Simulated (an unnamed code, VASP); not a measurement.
# SbP in two plane-wave programs

Aim: how closely do two programs agree when they are given the same cell, functional and k mesh? The cell is invented: As first built, before any earlier steps moved the atoms (in the runner's words): it takes the SbAs structure with some of its atoms replaced by other elements, volume scaled by an estimate. It may not be a known or stable phase. The cell is taken from a series of VASP runs on this material, whose earlier steps may have relaxed, scaled or displaced it; both programs get it as it stands.

Method: plane waves, with VASP 6.6.1 beside it; single point at BLYP with D3(BJ), band structure at BLYP with D3(BJ) and electric field gradients at BLYP with D3(BJ), in the unnamed code.

### 1. Set-up

It takes space group R-3m (No. 166, trigonal). Conventional cell: a = 3.963 Å, b = 3.963 Å, c = 9.685 Å, α = 90.00°, β = 90.00°, γ = 120.00°. Nearest to Sb lie 6 P at 2.80 Å. P has 6 Sb at 2.80 Å nearest. As first built, before any earlier steps moved the atoms (in the runner's words): sites of the SbAs structure (space group 166) filled with other elements, volume scaled by an estimate. Farther neighbours are not listed.

Coordinates:

```
Sb P
1.0
     1.98155    1.14405    3.22847
    -1.98155    1.14405    3.22847
     0.00000   -2.28810    3.22847
Sb P
1 1
Direct
  0.50000 0.50000 0.50000
  0.00000 0.00000 0.00000
```

### 2. VASP: single point, BLYP with D3(BJ)

A single point gives forces, pressure and levels at one fixed geometry, so differences don't come from the geometry; what else differs is listed under the comparison.

Lines of VASP's logs that name or quote its potential files are left out.

File INCAR:

```
SYSTEM = SbP
PREC = Accurate
ENCUT = 400
EDIFF = 1E-06
NELM = 100
ISMEAR = 0
SIGMA = 0.05
LREAL = .FALSE.
ALGO = Normal
GGA = B5
ALDAX = 1
AGGAX = 1
AGGAC = 1
ALDAC = 0
IVDW = 12
VDW_S6 = 1
VDW_S8 = 2.6996
VDW_A1 = 0.4298
VDW_A2 = 4.2359
LORBIT = 11
LWAVE = .FALSE.
LCHARG = .TRUE.
ISIF = 2
LELF = .TRUE.
LVHAR = .TRUE.
```

File POSCAR:

```
SbP
1.0
    1.9815524915      1.1440496846      3.2284667038
   -1.9815524915      1.1440496846      3.2284667038
    0.0000000000     -2.2880993691      3.2284667038
Sb P
1 1
Direct
    0.5000000000      0.5000000000      0.5000000000
    0.0000000000      0.0000000000      0.0000000000
```

File KPOINTS:

```
Automatic mesh
0
Gamma
6 6 6
0 0 0
```

PAW data sets: Sb and P (PBE family, release 64).

On the command line:

```
$ mpirun -np 1 vasp_std
```

Numbers of over 12 decimals in the logs are rounded to 6 here.

What it wrote:

```text
[banner, memory and clock lines left out]
running    1 mpi-ranks, on    1 nodes
 distrk:  each k-point on    1 cores,    1 groups
 distr:  one band on    1 cores,    1 groups

 POSCAR found type information on POSCAR SbP
 POSCAR found :  2 types and       2 ions
|                                                                             |
|               ----> ADVICE to this user running VASP <----                  |
|                                                                             |
|     You enforced a specific xc type in the INCAR file but a different       |
|     [... a line on the potential file left out ...]
|     I HOPE YOU KNOW WHAT YOU ARE DOING!                                     |
|                                                                             |

 LDA part: xc-table for (Slater(with rela. corr.)+VWN5), standard interpolation
 POSCAR, INCAR and KPOINTS ok, starting setup
 FFT: planning ... GRIDC
 FFT: planning ... GRID_SOFT
 FFT: planning ... GRID
 WAVECAR not read
 entering main loop
       N       E                     dE             d eps       ncg     rms          rms(c)
DAV:   1     0.263899626414E+02    0.26390E+02   -0.34206E+03   576   0.715E+02
DAV:   2    -0.654820955452E+01   -0.32938E+02   -0.32593E+02   854   0.114E+02
DAV:   3    -0.779015234717E+01   -0.12419E+01   -0.12394E+01   745   0.248E+01
DAV:   4    -0.779860264769E+01   -0.84503E-02   -0.84449E-02   747   0.234E+00
DAV:   5    -0.779865300318E+01   -0.50355E-04   -0.50351E-04   711   0.160E-01    0.391E+00
DAV:   6    -0.753756792797E+01    0.26109E+00   -0.11739E+00   594   0.488E+00    0.237E+00
DAV:   7    -0.754680894855E+01   -0.92410E-02   -0.10685E-01   619   0.207E+00    0.113E+00
DAV:   8    -0.754902066745E+01   -0.22117E-02   -0.12364E-02   621   0.650E-01    0.355E-01
DAV:   9    -0.754926295799E+01   -0.24229E-03   -0.35585E-03   634   0.386E-01    0.786E-02
DAV:  10    -0.754926557707E+01   -0.26191E-05   -0.17354E-04   672   0.106E-01    0.354E-02
DAV:  11    -0.754928348083E+01   -0.17904E-04   -0.41511E-05   605   0.555E-02    0.965E-03
DAV:  12    -0.754928304426E+01    0.43657E-06   -0.29890E-06   497   0.108E-02
   1 F= -.96940436E+01 E0= -.96929213E+01  d E =-.224465E-02
```

Hardware: 1 MPI rank of Intel Xeon 6975P-C (Granite Rapids), shared host.

From OUTCAR (step 2):

```text
ion  position               nearest neighbor table
   1  0.500  0.500  0.500-   2 2.80   2 2.80   2 2.80   2 2.80   2 2.80   2 2.80
   2  0.000  0.000  0.000-   1 2.80   1 2.80   1 2.80   1 2.80   1 2.80   1 2.80

  LATTYP: Found a trigonal (rhomboedric) cell.
 ALAT       =     3.9570692709
 COS(alpha) =     0.4984735382

 Subroutine GETGRP returns: Found 12 space group operations
 (whereof 12 operations were pure point group operations)

The static configuration has the point symmetry D_3d.

 Found     32 irreducible k-points:

   k-points           NKPTS =     32   k-points in BZ     NKDIM =     32   number of bands    NBANDS=      9

   dimension x,y,z NGX =    28 NGY =   28 NGZ =   28
   dimension x,y,z NGXF=    56 NGYF=   56 NGZF=   56

   ENCUT  =  400.0 eV  29.40 Ry    5.42 a.u.   6.45  6.45  6.45*2*pi/ulx,y,z

   NELECT =      10.0000    total number of electrons

 k-points in reciprocal lattice and weights: Automatic mesh
   0.00000000  0.00000000  0.00000000       0.005
   0.16666667 -0.00000000  0.00000000       0.028
   0.33333333 -0.00000000  0.00000000       0.028
   0.50000000 -0.00000000  0.00000000       0.014
   0.16666667  0.16666667  0.00000000       0.028
   0.33333333  0.16666667  0.00000000       0.056
   0.50000000  0.16666667  0.00000000       0.056
  -0.33333333  0.16666667 -0.00000000       0.056
  -0.16666667  0.16666667  0.00000000       0.028
[...]
-0.33333333  0.50000000  0.33333333       0.028
   0.50000000  0.50000000  0.50000000       0.005

 average (electrostatic) potential at core
       1 -85.0146       2 -80.4639

 E-fermi :   8.9928

 k-point     1 :       0.0000    0.0000    0.0000
  band No.  band energies     occupation
      1      -5.3313      2.00000
      2       4.5923      2.00000
      3       6.5764      2.00000
      4       6.5764      2.00000
      5       6.6048      2.00000
      6      12.6155      0.00000
      7      12.6266      0.00000
      8      12.6266      0.00000
      9      13.8558      0.00000

 k-point     2 :       0.1667   -0.0000    0.0000
  band No.  band energies     occupation
      1      -4.9681      2.00000
      2       2.7880      2.00000
      3       6.6358      2.00000
      4       6.6586      2.00000
      5       7.6890      2.00000
      6      11.1348      0.00000
      7      11.1376      0.00000
      8      11.5776      0.00000
      9      14.1722      0.00000

 k-point     3 :       0.3333   -0.0000    0.0000
  band No.  band energies     occupation
      1      -3.8953      2.00000
      2       0.2100      2.00000
      3       6.9174      2.00000
      4       6.9341      2.00000
      5       8.4757      2.00000
      6       9.2994      0.00000
      7       9.3040      0.00000
      8      10.2508      0.00000
      9      15.6873      0.00000

 Edisp (eV)   -2.14476

  Total      -0.00798    -0.00798    -0.01000     0.00000    -0.00000     0.00000
  in kB      -0.29125    -0.29125    -0.36481     0.00000    -0.00000     0.00000
  external pressure =       -0.32 kB  Pullay stress =        0.00 kB

  energy-cutoff  :      400.00
  volume of cell :       43.91
      direct lattice vectors                 reciprocal lattice vectors
     1.981552492  1.144049685  3.228466704     0.252327406  0.145681319  0.103248187
    -1.981552492  1.144049685  3.228466704    -0.252327406  0.145681319  0.103248187
     0.000000000 -2.288099369  3.228466704     0.000000000 -0.291362637  0.103248187

 POSITION                                       TOTAL-FORCE (eV/Angst)
 -----------------------------------------------------------------------------------
      0.00000      0.00000      4.84270        -0.000000      0.000000      0.000000
      0.00000      0.00000      0.00000         0.000000     -0.000000     -0.000000
 -----------------------------------------------------------------------------------
    total drift:                                0.000000      0.000000      0.000000

  FREE ENERGIE OF THE ION-ELECTRON SYSTEM (eV)
  ---------------------------------------------------
  free  energy   TOTEN  =        -9.6940436251 eV

  energy  without entropy=       -9.6917989725  energy(sigma->0) =       -9.69292130

 total charge
# of ion       s       p       d       tot
------------------------------------------
    1        1.262   1.052   0.061   2.375
    2        1.105   1.366   0.000   2.471
--------------------------------------------------
tot          2.367   2.418   0.061   4.846

[... 3 further parts left out ...]
```

The run ends at a pressure of -0.03 GPa.

### 3. The unnamed code: single point, BLYP with D3(BJ)

The unnamed code runs on its PAW soft_1 files.

The same cell, functional (in two slightly different forms), mesh and smearing now go to the unnamed code, which takes its cutoff from its data sets.

File input.yaml:

```yaml
crystal:
  lattice:
    - [1.9815524915, 1.1440496846, 3.2284667038]
    - [-1.9815524915, 1.1440496846, 3.2284667038]
    - [0.0, -2.2880993691, 3.2284667038]
  atoms:
    - { symbol: Sb, position: [0.5, 0.5, 0.5] }
    - { symbol: P, position: [0.0, 0.0, 0.0] }
hamiltonian:
  xc: blyp
  pseudopotentials: { kind: paw, paw: { folder: soft_1 } }
  dispersion: d3bj
kpoints:
  mp_grid: { grid: [6, 6, 6] }
scf:
  occupations: { method: gaussian, width: 0.05 }
  n_extra_bands: 4
output:
  forces: true
  stress: true
  eigenvalues: true
```

On the command line:

```
$ dft run input.yaml --threads 2 --pin off --max-ram 4608MiB --backend cpu --events-out ev --progress --plain --runs-dir out
```

What it wrote:

```text
scf.n_extra_bands = 4 over 10 filled bands (N_el = 20.0): the run solves 14 bands
Engine: dft, aarch64-unknown-linux-gnu
Pseudopotentials: kind: paw
Pseudopotential: Sb, paw, valence charge 15, recommended cutoff 420 eV (normal), soft_1/Sb.paw
Pseudopotential: P, paw, valence charge 5, recommended cutoff 420 eV (normal), soft_1/P.paw
Functional definition: BLYP
  parameter beta = 0.0042
  parameter a = 0.04918
  parameter b = 0.132
  parameter c = 0.2533
  parameter d = 0.349
  exchange = b88_x(beta = beta)
  correlation = lyp_c(a = a, b = b, c = c, d = d)
Crystal: 2 atoms, lattice volume = 43.913 Å³
Basis set: ecut = 420 eV, 869 PW (Γ), exchange–correlation on 54×54×54 points (8 copies of the dense FFT grid, shifted against one another)
Bands: 14, of which v1, the nominal top of the filled ones, is band 10 counted from 1 (9 counted from 0)
Symmetry: 12 space group operations
Space group: R-3m (ITA 166), of the structure as read, at distance tolerance 3.5e-5 Å
k-points: 32 of 216
Non-local potential: Sb, projectors of the file, l = 0: 2, l = 1: 2, l = 2: 2, l = 3: 1
Non-local potential: P, projectors of the file, l = 0: 2, l = 1: 2, l = 2: 1
PAW form: soft (Blöchl's): semilocal exchange-correlation on the pseudo side does not see the compensation charge
PAW frozen core: Sb, regenerated for the run's functional, and the local potential with it (the file was generated under x = pbe(κ = 0.804, μ = 0.219515), c = pbe(β = 0.066725))
PAW frozen core: P, regenerated for the run's functional, and the local potential with it (the file was generated under x = pbe(κ = 0.804, μ = 0.219515), c = pbe(β = 0.066725))
PAW one-centre angular grid: Sb, 590 points (default); XC on 64 Gauss nodes
PAW one-centre angular grid: P, 110 points (default); XC on 64 Gauss nodes
Initial density: superposition of atomic densities (chi_scale 0.1, normalization cell, long waves kept (reshape's long-wave potential 0.00 eV rms))
Initial wavefunctions: pseudopotential atomic-orbital guess
Functional: x = b88, c = lyp
SCF iter   1: F=—  HF=-7262.791083 eV  |F-HF|=—  |Δ(HF+E_count)|=         —  Δρ=3.03e-2  dr2=7.89e-1  ethr=3.10e-3  ⟨swp⟩=6.5  Hψ=2968  notcnv=0
preconditioner: auto → Kerker (q_TF=auto, 2.393 Å⁻¹)  [metal: Δε(μ)=0.038 eV  Ē_g=9.668 eV  σ=0.050 eV  W_gap=0.38  n_scr=14 (ndim 8)  ℏωp=17.7 eV  f_vac=0.000  D(μ)=1.42/eV (n_scr^D=14)]
SCF iter   2: F=—  HF=-7262.630159 eV  |F-HF|=—  |Δ(HF+E_count)|=   1.61e-1  Δρ=1.56e-2  dr2=1.85e-1  ethr=3.10e-3  ⟨swp⟩=2.0  Hψ=823  notcnv=0
preconditioner: auto → none  [insulator: Δε(μ)=0.165 eV  Ē_g=9.633 eV  σ=0.050 eV  W_gap=0.61  n_scr=14 (ndim 8)  ℏωp=17.7 eV  f_vac=0.000  D(μ)=1.13/eV (n_scr^D=8)  ε∞_Penn≈4.4]
SCF iter   3: F=—  HF=-7262.604495 eV  |F-HF|=—  |Δ(HF+E_count)|=   2.57e-2  Δρ=2.54e-3  dr2=2.26e-3  ethr=9.26e-4  ⟨swp⟩=2.2  Hψ=674  notcnv=0
SCF iter   4: F=—  HF=-7262.605806 eV  |F-HF|=—  |Δ(HF+E_count)|=   1.31e-3  Δρ=2.01e-4  dr2=3.61e-5  ethr=1.13e-5  ⟨swp⟩=2.0  Hψ=735  notcnv=0
SCF iter   5: F=—  HF=-7262.605799 eV  |F-HF|=—  |Δ(HF+E_count)|=   7.06e-6  Δρ=3.59e-5  dr2=4.56e-7  ethr=1.81e-7  ⟨swp⟩=2.8  Hψ=828  notcnv=0
SCF iter   6: F=-7262.605798 eV  HF=-7262.605798 eV  |F-HF|=1.12e-8  |Δ(HF+E_count)|=   1.28e-7  Δρ=1.01e-5  dr2=5.46e-8  ethr=5.00e-10  ⟨swp⟩=8.1  Hψ=2565  notcnv=0
SCF 1 converged in 6 iterations: F = -7262.605798 eV  dr2 = 5.46e-8
  greatest PAW one-centre occupation: 0.997 electrons in one spin orbital (limit 2), on the Sb atom at site 0 (counted from 0), in its partial waves of l = 2
SCF converged after 6 iterations
Free energy (F): -7262.605798 eV
Harris-Foulkes:  -7262.605798 eV  (|F-HF|=1.12e-8)
Internal energy: -7262.603554 eV  (E = F + TS)
E sigma→0 (E₀):  -7262.604676 eV
Entropy (-TS):   -0.002245 eV (-1.122 meV/atom)
Fermi energy:    11.488639 eV
--- Per-component energies (eV) ---
  E_band       = -130.060472
  E_kinetic    = 232.399960
  E_local      = -1597.823246  (includes V_loc(G=0)·N_el)
  E_nonlocal   = 420.778140
  E_hartree    = 661.368215
  E_xc         = -169.465933
  E_vxc        = -148.161581  (∫ρ·V_xc dr)
  E_paw        = -5123.955309  (= ΣΔE_a)
  E_vpaw       = -359.998498  (= ΣTr[D̂ρ^β])
  E_aug_tail   = 0.000122  (compensation charges beyond the density's cutoff)
  E_ewald      = -1683.705599
  E_disp       = -2.144985  (pairwise vdW)
  E_core_change = -0.054918  (= ΣΔE_core)
  E_smearing   = -0.002245  (= −TS)
  E_closure    = 0.000000  (closes the sum)
  Σ components = -7262.605798   (vs F -7262.605798, Δ=0.00e0)
--- Forces (eV/Å), atoms counted from 1 ---
  atom   1  Sb     0.00000000    -0.00000000     0.00000000
  atom   2  P      0.00000000     0.00000000    -0.00000000
  max |Σ_I F_I| component: 5.26e-30 eV/Å
--- Stress (GPa, compression-positive) ---
       -0.230603      -0.000000       0.000000
       -0.000000      -0.230603       0.000000
        0.000000       0.000000      -0.227084
  P = ⅓ Tr σ = -0.2294 GPa (-2.294 kbar)
--- Band table (eV; the first three rows and the last of 32) ---
  k-point 0: bands = [... 6 lower, 7.0422, 9.0914, 9.0914, 9.1198, 15.1097, 15.1208, 15.1208, 16.3999]
  k-point 1: bands = [... 6 lower, 5.2638, 9.1514, 9.1741, 10.1809, 13.6355, 13.6382, 14.0727, 16.7120]
  k-point 2: bands = [... 6 lower, 2.6972, 9.4343, 9.4510, 10.9674, 11.8025, 11.8071, 12.7404, 18.2366]
  k-point 31: bands = [... 6 lower, 0.6719, 9.8380, 9.8380, 10.8091, 10.8091, 11.2632, 12.0507, 20.6330]
```

Wall time 1.4 s (2 threads of Arm Neoverse N1, shared host); peak memory 0.27 GiB; 2.4 s of CPU time.

In the SCF lines HF is the Harris–Foulkes energy and dr2 the Hartree energy of the density residual, in eV; the loop may stop once dr2 is under the threshold and the program's other checks hold. Hψ counts applications of the Hamiltonian.

The run ends at a pressure of -0.23 GPa.

### 4. Comparison

Known differences besides the potentials themselves: the data sets hold 20 valence electrons in the unnamed code (PAW soft_1 files) and 10 in VASP; the cutoff is 420 eV in the unnamed code and 400 eV in VASP; the unnamed code makes its cores anew for this functional, VASP keeps those of its PBE data sets; VASP leaves aspherical gradient terms in its spheres out (LASPH is not set), the unnamed code keeps them; VASP's log shows a relativistic correction to its local exchange, the unnamed code's none. Total energies have different zeros and are not compared.

Compared:

| quantity | unnamed code | VASP | difference |
| --- | --- | --- | --- |
| pressure (GPa) | -0.23 | -0.03 | -0.20 |

### 5. The unnamed code: band structure, BLYP with D3(BJ)

With cell and atoms fixed, the geometry can't cause a difference; cores, projectors, grids and the points listed under the comparison can.

The cell is taken from a series of VASP runs on this material, whose earlier steps may have relaxed, scaled or displaced it; both programs get it as it stands.

input.yaml, the sections that differ from step 3:

```yaml
kpoints:
  mp_grid: { grid: [6, 6, 6] }
  band_path:
    path:
      - [0.0, 0.0, 0.0]
      - [0.13333, 0.0, 0.0]
      - [0.3, 0.0, 0.0]
      - [0.46667, 0.0, 0.0]
      - [0.5, 0.05008, -0.05008]
      - [0.5, 0.13354, -0.13354]
      - [0.5, 0.217, -0.217]
      - [0.71634, 0.5, 0.28366]
      - [0.63313, 0.5, 0.36687]
      - [0.54992, 0.5, 0.45008]
      - [0.46667, 0.46667, 0.46667]
      - [0.3, 0.3, 0.3]
      - [0.13333, 0.13333, 0.13333]
      - [0.0, 0.0, 0.0]
      - [0.12506, 0.0, -0.12506]
      - [0.22511, 0.0, -0.22511]
      - [0.35018, 0.0, -0.35018]
      - [0.59985, 0.40015, 0.0]
      - [0.55824, 0.44176, 0.0]
      - [0.51664, 0.48336, 0.0]
      - [0.51664, 0.51664, 0.03338]
      - [0.55824, 0.55824, 0.11685]
      - [0.59985, 0.59985, 0.20031]
      - [0.61649, 0.61649, 0.26702]
      - [0.57489, 0.57489, 0.35023]
      - [0.53328, 0.53328, 0.43344]
      - [0.5, 0.0, 0.0]
      - [0.58321, 0.12506, 0.12506]
      - [0.66641, 0.25013, 0.25013]
      - [0.74962, 0.37519, 0.37519]
    npoints: 1
scf:
  occupations: { method: gaussian, width: 0.05 }
  n_extra_bands: 7
# crystal, hamiltonian, output: as in step 3
```

What it wrote:

```text
[...]
Crystal: 2 atoms, lattice volume = 43.913 Å³
Basis set: ecut = 420 eV, 869 PW (Γ), exchange–correlation on 54×54×54 points (8 copies of the dense FFT grid, shifted against one another)
Bands: 17, of which v1, the nominal top of the filled ones, is band 10 counted from 1 (9 counted from 0)
Symmetry: 12 space group operations
[...]
k-points: 32 of 216
[...]
k-point 0: bands = [... 6 lower, 7.0422, 9.0914, 9.0914, 9.1198, 15.1097, 15.1208, 15.1208, 16.3999, ... 3 higher]
  k-point 1: bands = [... 6 lower, 5.2638, 9.1514, 9.1742, 10.1809, 13.6355, 13.6382, 14.0727, 16.7120, ... 3 higher]
  k-point 2: bands = [... 6 lower, 2.6972, 9.4343, 9.4510, 10.9674, 11.8025, 11.8071, 12.7404, 18.2366, ... 3 higher]
  k-point 31: bands = [... 6 lower, 0.6719, 9.8380, 9.8380, 10.8091, 10.8091, 11.2632, 12.0507, 20.6329, ... 3 higher]
[key lines of the parts left out:]
SCF converged after 6 iterations
Free energy (F): -7262.605798 eV
Fermi energy:    11.488636 eV
P = ⅓ Tr σ = -0.2294 GPa (-2.294 kbar)
```

Elapsed: 2.3 s, on 2 threads; peak memory 0.27 GiB; 4 s of CPU time.

[end of part 1 of 2]

[Lines on the potential files, build, host, timing and source positions are cut from VASP's logs without a mark.]

[Logs are printed without paths, hosts, clocks, repeated set-up lines and the standing remarks that a program may print on its own settings, such as how far it seeks lower states.]

[Hosts, paths, dates, database ids (printed as entryN), source tags and the programs' standing remarks are cut or masked in the printed files.]
